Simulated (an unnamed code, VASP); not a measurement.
# MgI2 (1T-MgI2 3 layers, AA): VASP beside the unnamed code, part 2 of 2

One calculation is typed for both programs; each brings its own data sets. How far apart do they land? Of the first pair: The structure shown is the start of the unnamed-code relaxation below; VASP solves that cell, so the two are compared at the walk's first step.

VASP 6.6.1 and the unnamed code.

So far: Starting point; the unnamed code: relaxation, PBE with D3(BJ).

### 3. VASP: single point, PBE with D3(BJ), start cell, pair 1

Level of this step: PBE with D3(BJ); plane waves and PAW (I, Mg) (VASP).

The same cell, functional, mesh and smearing now go to VASP, with its own data sets.

Lines of VASP's logs that name or quote its potential files are left out.

Contents of INCAR:

```
SYSTEM = MgI2
PREC = Accurate
ENCUT = 520
EDIFF = 1E-06
NELM = 120
ISMEAR = -1
SIGMA = 0.05
LREAL = .FALSE.
ALGO = Normal
GGA = PE
IVDW = 12
NBANDS = 33
LORBIT = 11
LWAVE = .FALSE.
LCHARG = .FALSE.
ISIF = 2
LDIPOL = .TRUE.
IDIPOL = 3
DIPOL = 0.5 0.5 0.5
LVHAR = .TRUE.
LASPH = .TRUE.
GGA_COMPAT = .FALSE.
EFERMI = MIDGAP
NELMDL = -8
KPAR = 2
```

Contents of POSCAR:

```
MgI2
1.0
    4.2000000000      0.0000000000      0.0000000000
   -2.1000000000      3.6373070000      0.0000000000
    0.0000000000      0.0000000000     59.7763110000
I Mg
6 3
Direct
    0.6666667125      0.3333334250      0.3797490949
    0.3333332875      0.6666665750      0.4231124935
    0.6666667125      0.3333334250      0.4783183091
    0.3333332875      0.6666665750      0.5216816909
    0.6666667125      0.3333334250      0.5768875065
    0.3333332875      0.6666665750      0.6202509051
    0.0000000000      0.0000000000      0.4014307942
    0.0000000000      0.0000000000      0.4999999916
    0.0000000000      0.0000000000      0.5985692058
```

Contents of KPOINTS:

```
Automatic mesh
0
Gamma
12 12 1
0 0 0
```

PAW data sets: I and Mg (PBE family, release 64).

Started as:

```console
$ mpirun -np 2 vasp_std
```

Numbers of over 12 decimals in the logs are rounded to 6 here.

What it wrote:

```text
[banner, memory and clock lines left out]
running    2 mpi-ranks, on    1 nodes
 distrk:  each k-point on    1 cores,    2 groups
 distr:  one band on    1 cores,    1 groups

 POSCAR found type information on POSCAR I Mg
 POSCAR found :  2 types and       9 ions
 LDA part: xc-table for (Slater+PW92), standard interpolation
|                                                                             |
|           W    W    AA    RRRRR   N    N  II  N    N   GGGG   !!!           |
|           W    W   A  A   R    R  NN   N  II  NN   N  G    G  !!!           |
|           W    W  A    A  R    R  N N  N  II  N N  N  G       !!!           |
|           W WW W  AAAAAA  RRRRR   N  N N  II  N  N N  G  GGG   !            |
|           WW  WW  A    A  R   R   N   NN  II  N   NN  G    G                |
|           W    W  A    A  R    R  N    N  II  N    N   GGGG   !!!           |
|                                                                             |
|     One of the lattice vectors is very long (>50 A), but AMIN is rather     |
|     large. This can spoil convergence since charge sloshing might occur     |
|     along the long lattice vector. If problems with convergence are         |
|     observed, try to decrease AMIN to a smaller value (e.g. 0.01).          |
|     Note: This warning only applies if the self-consistency cycle is        |
|     used.                                                                   |
|                                                                             |

 POSCAR, INCAR and KPOINTS ok, starting setup
 FFT: planning ... GRIDC
 FFT: planning ... GRID_SOFT
 FFT: planning ... GRID
 WAVECAR not read
 entering main loop
       N       E                     dE             d eps       ncg     rms          rms(c)
DAV:   1     0.388407578700E+03    0.38841E+03   -0.13711E+04  1294   0.996E+02
DAV:   2     0.437295448310E+02   -0.34468E+03   -0.33006E+03  2052   0.168E+02
DAV:   3    -0.180633794056E+02   -0.61793E+02   -0.61431E+02  1581   0.776E+01
DAV:   4    -0.208535110740E+02   -0.27901E+01   -0.27874E+01  1628   0.211E+01
DAV:   5    -0.209388857107E+02   -0.85375E-01   -0.85367E-01  1764   0.427E+00
DAV:   6    -0.209409532991E+02   -0.20676E-02   -0.20675E-02  1676   0.640E-01
DAV:   7    -0.209410419468E+02   -0.88648E-04   -0.88646E-04  1876   0.127E-01
DAV:   8    -0.209410440544E+02   -0.21076E-05   -0.21061E-05  1564   0.172E-02    0.909E+00
DAV:   9    -0.206195331233E+02    0.32151E+00   -0.42309E-01  1452   0.216E+00    0.594E+00
DAV:  10    -0.205700228898E+02    0.49510E-01   -0.60660E-01  1545   0.273E+00    0.109E+00
DAV:  11    -0.205567704266E+02    0.13252E-01   -0.74011E-02  1395   0.944E-01    0.306E-01
DAV:  12    -0.205569577522E+02   -0.18733E-03   -0.13860E-03  1580   0.170E-01    0.178E-01
DAV:  13    -0.205569656248E+02   -0.78727E-05   -0.72961E-04  1460   0.930E-02    0.163E-01
DAV:  14    -0.205570889172E+02   -0.12329E-03   -0.19934E-04  1466   0.669E-02    0.882E-02
DAV:  15    -0.205570849621E+02    0.39551E-05   -0.17692E-05  1572   0.160E-02    0.584E-02
DAV:  16    -0.205570874111E+02   -0.24490E-05   -0.76108E-07  1073   0.417E-03    0.492E-02
DAV:  17    -0.205570976112E+02   -0.10200E-04   -0.44193E-06  1449   0.752E-03    0.981E-03
DAV:  18    -0.205571033392E+02   -0.57280E-05   -0.71675E-07  1107   0.354E-03    0.525E-03
DAV:  19    -0.205571051262E+02   -0.17870E-05   -0.12554E-07  1092   0.197E-03    0.445E-03
DAV:  20    -0.205571073916E+02   -0.22654E-05   -0.73192E-08  1046   0.162E-03    0.141E-03
DAV:  21    -0.205571105927E+02   -0.32011E-05   -0.10258E-07  1024   0.128E-03    0.816E-04
DAV:  22    -0.205571112717E+02   -0.67904E-06   -0.82562E-09  1099   0.703E-04
   1 F= -.23376316E+02 E0= -.23376316E+02  d E =-.204947E-12
```

Parts of OUTCAR (step 3):

```text
ion  position               nearest neighbor table
   1  0.667  0.333  0.380-   7 2.75   7 2.75   7 2.75   2 3.55   2 3.55   2 3.55
   2  0.333  0.667  0.423-   7 2.75   7 2.75   7 2.75   1 3.55   1 3.55   1 3.55
   3  0.667  0.333  0.478-   8 2.75   8 2.75   8 2.75   4 3.55   4 3.55   4 3.55
   4  0.333  0.667  0.522-   8 2.75   8 2.75   8 2.75   3 3.55   3 3.55   3 3.55
   5  0.667  0.333  0.577-   9 2.75   9 2.75   9 2.75   6 3.55   6 3.55   6 3.55
   6  0.333  0.667  0.620-   9 2.75   9 2.75   9 2.75   5 3.55   5 3.55   5 3.55
   7  0.000  0.000  0.401-   2 2.75   1 2.75   2 2.75   2 2.75   1 2.75   1 2.75
   8  0.000  0.000  0.500-   3 2.75   3 2.75   3 2.75   4 2.75   4 2.75   4 2.75
   9  0.000  0.000  0.599-   5 2.75   6 2.75   5 2.75   5 2.75   6 2.75   6 2.75

  LATTYP: Found a hexagonal cell.
 ALAT       =     4.2000000000
 C/A-ratio  =    14.2324550000

 Subroutine GETGRP returns: Found 12 space group operations
 (whereof 12 operations were pure point group operations)

The static configuration has the point symmetry D_3d.

 Found     19 irreducible k-points:

   k-points           NKPTS =     19   k-points in BZ     NKDIM =     19   number of bands    NBANDS=     33

   dimension x,y,z NGX =    32 NGY =   32 NGZ =  448
   dimension x,y,z NGXF=    64 NGYF=   64 NGZF=  896

   ENCUT  =  520.0 eV  38.22 Ry    6.18 a.u.   7.81  7.81111.14*2*pi/ulx,y,z

   NELECT =      48.0000    total number of electrons

 k-points in reciprocal lattice and weights: Automatic mesh
   0.00000000  0.00000000  0.00000000       0.007
   0.08333333  0.00000000  0.00000000       0.042
   0.16666667  0.00000000  0.00000000       0.042
   0.25000000  0.00000000  0.00000000       0.042
   0.33333333  0.00000000  0.00000000       0.042
   0.41666667  0.00000000  0.00000000       0.042
   0.50000000  0.00000000  0.00000000       0.021
   0.08333333  0.08333333  0.00000000       0.042
   0.16666667  0.08333333  0.00000000       0.083
[...]
0.33333333  0.25000000  0.00000000       0.083
   0.33333333  0.33333333  0.00000000       0.014

 dipolmoment           0.000000      0.000000      0.000001 electrons x Angstroem

 average (electrostatic) potential at core
       1 -98.1276       2 -98.1394       3 -98.1402       4 -98.1402       5 -98.1394
       6 -98.1276       7 -44.2420       8 -44.2415       9 -44.2420

 E-fermi :  -1.4561

 k-point     1 :       0.0000    0.0000    0.0000
  band No.  band energies     occupation
    ...
     20      -3.9258      2.00000
     21      -3.8894      2.00000
     22      -3.8894      2.00000
     23      -3.5523      2.00000
     24      -2.9187      2.00000
     25       0.6154      0.00000
     26       0.7897      0.00000
     27       1.0004      0.00000
     28       1.0087      0.00000
     29       1.1957      0.00000
    ...

 k-point     2 :       0.0833    0.0000    0.0000
  band No.  band energies     occupation
    ...
     20      -3.8915      2.00000
     21      -3.8768      2.00000
     22      -3.8437      2.00000
     23      -3.3852      2.00000
     24      -2.8729      2.00000
     25       0.9404      0.00000
     26       1.0627      0.00000
     27       1.1936      0.00000
     28       1.2362      0.00000
     29       1.3322      0.00000
    ...

 k-point     3 :       0.1667    0.0000    0.0000
  band No.  band energies     occupation
    ...
     20      -3.8604      2.00000
     21      -3.7878      2.00000
     22      -3.6733      2.00000
     23      -3.2610      2.00000
     24      -2.9058      2.00000
     25       1.1479      0.00000
     26       1.2470      0.00000
     27       1.2946      0.00000
     28       1.6934      0.00000
     29       1.7813      0.00000
    ...

 Edisp (eV)   -2.81920

  Total      11.72907    11.72907    18.21049     0.00000    -0.00000     0.00000
  in kB      20.57860    20.57860    31.95023     0.00000    -0.00000     0.00000
  external pressure =       24.37 kB  Pullay stress =        0.00 kB

  energy-cutoff  :      520.00
  volume of cell :      913.18
      direct lattice vectors                 reciprocal lattice vectors
     4.200000000  0.000000000  0.000000000     0.238095238  0.137464338  0.000000000
    -2.100000000  3.637307000  0.000000000     0.000000000  0.274928677  0.000000000
     0.000000000  0.000000000 59.776311000     0.000000000  0.000000000  0.016729035

 POSITION                                       TOTAL-FORCE (eV/Angst)
 -----------------------------------------------------------------------------------
      2.10000      1.21244     22.70000         0.000000     -0.000000     -2.313412
     -0.00000      2.42487     25.29210         0.000000      0.000000      2.227840
      2.10000      1.21244     28.59210         0.000000     -0.000000     -2.198665
     -0.00000      2.42487     31.18421        -0.000000      0.000000      2.198665
      2.10000      1.21244     34.48421        -0.000000     -0.000000     -2.227840
     -0.00000      2.42487     37.07631        -0.000000      0.000000      2.313412
      0.00000      0.00000     23.99605         0.000000      0.000000      0.021742
      0.00000      0.00000     29.88815         0.000000      0.000000      0.000000
      0.00000      0.00000     35.78026         0.000000     -0.000000     -0.021742
 -----------------------------------------------------------------------------------
    total drift:                               -0.000000      0.000000      0.000030

  FREE ENERGIE OF THE ION-ELECTRON SYSTEM (eV)
  ---------------------------------------------------
  free  energy   TOTEN  =       -23.3763157679 eV

  energy  without entropy=      -23.3763157679  energy(sigma->0) =      -23.37631577

 vacuum level on the upper side and lower side of the slab         2.905         2.905

 total charge
# of ion       s       p       d       tot
------------------------------------------
    1        1.505   2.892   0.020   4.417
    2        1.506   2.892   0.022   4.420
    3        1.506   2.892   0.022   4.420
    4        1.506   2.892   0.022   4.420
    5        1.506   2.892   0.022   4.420
    6        1.505   2.892   0.020   4.417
    7        0.155   0.151   0.045   0.351
    8        0.155   0.151   0.045   0.352
    9        0.155   0.151   0.045   0.351
--------------------------------------------------
tot          9.500  17.806   0.264  27.570

[... 3 further parts left out ...]
```

### 4. Comparison

Known differences besides the potentials themselves: the unnamed code cuts the interaction across the vacuum, VASP repeats the sheet with a dipole correction (LDIPOL); the data sets hold 132 valence electrons in the unnamed code (on its default PAW (the set named soft_2) files) and 48 in VASP; the cutoff is 420 eV in the unnamed code and 520 eV in VASP. Total energies have different zeros and are not compared.

Forces (eV/Å; atoms numbered as in POSCAR):

```
atom       unnamed x, y, z          VASP x, y, z
  I1  0.000, 0.000, -2.319  0.000, 0.000, -2.313
  I2   0.000, 0.000, 2.234   0.000, 0.000, 2.228
  I3  0.000, 0.000, -2.204  0.000, 0.000, -2.199
  I4   0.000, 0.000, 2.204   0.000, 0.000, 2.199
  I5  0.000, 0.000, -2.234  0.000, 0.000, -2.228
  I6   0.000, 0.000, 2.319   0.000, 0.000, 2.313
 Mg7   0.000, 0.000, 0.022   0.000, 0.000, 0.022
 Mg8   0.000, 0.000, 0.000   0.000, 0.000, 0.000
 Mg9  0.000, 0.000, -0.022  0.000, 0.000, -0.022
```

The forces differ by 2.7 meV/Å r.m.s., which is 0.3 % of the r.m.s. force of 1.059 eV/Å (both taken over all components). Where the cell holds vacuum, a pressure given here is an average over it and none of the material.

### 5. The unnamed code: relaxation, PBE with D3(BJ)

This run makes the geometry at which the two programs are then compared.

The structure compared here is the end of the unnamed-code relaxation.

This is the run of step 2 again, met here at its other cell.

### 6. VASP: single point, PBE with D3(BJ), relaxed cell, pair 2

The same cell, functional, mesh and smearing now go to VASP, with its own data sets.

INCAR is that of step 3.

Contents of POSCAR:

```
MgI2
1.0
    4.1266303493      0.0000000000      0.0000000000
   -2.0633151747      3.5737667145      0.0000000000
    0.0000000000      0.0000000000     59.7763107545
I Mg
6 3
Direct
    0.6666666667      0.3333333333      0.3574339703
    0.3333333333      0.6666666667      0.4136530333
    0.6666666667      0.3333333333      0.4719498167
    0.3333333333      0.6666666667      0.5280501833
    0.6666666667      0.3333333333      0.5863469667
    0.3333333333      0.6666666667      0.6425660297
    0.0000000000      0.0000000000      0.3855752570
    0.0000000000      0.0000000000      0.5000000000
    0.0000000000      0.0000000000      0.6144247430
```

KPOINTS is that of step 3.

Started as:

```console
$ mpirun -np 2 vasp_std
```

What it wrote:

```text
[banner, memory and clock lines left out]
running    2 mpi-ranks, on    1 nodes
[...]
LDA part: xc-table for (Slater+PW92), standard interpolation
 [... a notice as in an earlier step ...]

 POSCAR, INCAR and KPOINTS ok, starting setup
[...]
entering main loop
       N       E                     dE             d eps       ncg     rms          rms(c)
DAV:   1     0.366341604825E+03    0.36634E+03   -0.13727E+04  1270   0.100E+03
DAV:   2     0.379288148024E+02   -0.32841E+03   -0.31377E+03  2002   0.166E+02
DAV:   3    -0.208685921341E+02   -0.58797E+02   -0.58497E+02  1542   0.756E+01
DAV:   4    -0.234513165925E+02   -0.25827E+01   -0.25794E+01  1644   0.203E+01
[...]
DAV:  21    -0.230894202910E+02   -0.18747E-04   -0.13832E-06  1106   0.366E-03    0.192E-03
DAV:  22    -0.230894253248E+02   -0.50338E-05   -0.28515E-07  1046   0.177E-03    0.326E-03
DAV:  23    -0.230894252911E+02    0.33756E-07   -0.18342E-08   939   0.820E-04
   1 F= -.25674734E+02 E0= -.25674734E+02  d E =-.153908E-15
```

OUTCAR, selected parts (step 6):

```text
 Edisp (eV)   -2.58531

  Total      -0.12373    -0.12373    -0.10345     0.00000    -0.00000    -0.00000
  in kB      -0.22488    -0.22488    -0.18802     0.00000    -0.00000    -0.00000
  external pressure =       -0.21 kB  Pullay stress =        0.00 kB

 POSITION                                       TOTAL-FORCE (eV/Angst)
 -----------------------------------------------------------------------------------
      2.06332      1.19126     21.36608        -0.000000      0.000000      0.009417
     -0.00000      2.38251     24.72665         0.000000      0.000000     -0.010180
      2.06332      1.19126     28.21142         0.000000     -0.000000      0.009956
     -0.00000      2.38251     31.56489        -0.000000      0.000000     -0.009956
      2.06332      1.19126     35.04966        -0.000000     -0.000000      0.010180
     -0.00000      2.38251     38.41023         0.000000      0.000000     -0.009417
      0.00000      0.00000     23.04827         0.000000     -0.000000     -0.000218
      0.00000      0.00000     29.88816         0.000000      0.000000      0.000000
      0.00000      0.00000     36.72804        -0.000000      0.000000      0.000218
 -----------------------------------------------------------------------------------
    total drift:                                0.000000     -0.000000      0.000000

  FREE ENERGIE OF THE ION-ELECTRON SYSTEM (eV)
  ---------------------------------------------------
  free  energy   TOTEN  =       -25.6747339435 eV

  energy  without entropy=      -25.6747339435  energy(sigma->0) =      -25.67473394

[... 1 part as in an earlier step ...]

[... 2 further parts left out ...]
[key lines of the parts left out:]
E-fermi :  -1.5417
```

### 7. Differences

What differs besides the data sets and the points named for the pairs above, as far as they apply: the data sets hold 132 valence electrons in the unnamed code (on its default PAW (the set named soft_2) files) and 48 in VASP. Total energies have different zeros and are not compared.

The two programs side by side:

```
              quantity  unnamed  VASP  difference
gap on the k mesh (eV)   3.588  3.571      +0.017
```

The largest component of a force difference here is 10 meV/Å. A gap on the mesh is an upper bound, since the band edges may lie between its points. Where the cell holds vacuum, a pressure given here is an average over it and none of the material.

### 8. Summary of results

```yaml
r_m_s_force_difference_single_point_pbe_with_d3_bj_start_cell_pair_1: 0.26 % of the r.m.s. force
difference_in_gap_on_the_k_mesh_single_point_pbe_with_d3_bj_relaxed_cell_pair_2: 0.017 eV
```

**Reading.** The difference in gap on the k mesh is 0.017 eV (single point, PBE with D3(BJ), relaxed cell, pair 2), within the 0.08 eV picked in this series as the mark of a large difference. The data sets hold unlike numbers of valence electrons (132 in the unnamed code and 48 in VASP), so part of the differences may come from the potentials. How closely two codes agree says nothing of how well the functional describes the real material.

[Lines on the potential files, build, host, timing and source positions are cut from VASP's logs without a mark.]

[Logs are printed without paths, hosts, clocks, repeated set-up lines and the standing remarks that a program may print on its own settings, such as how far it seeks lower states.]

[Hosts, paths, dates, database ids (printed as entryN), source tags and the programs' standing remarks are cut or masked in the printed files.]

[VASP runs that did not converge can be left out without a line of their own.]
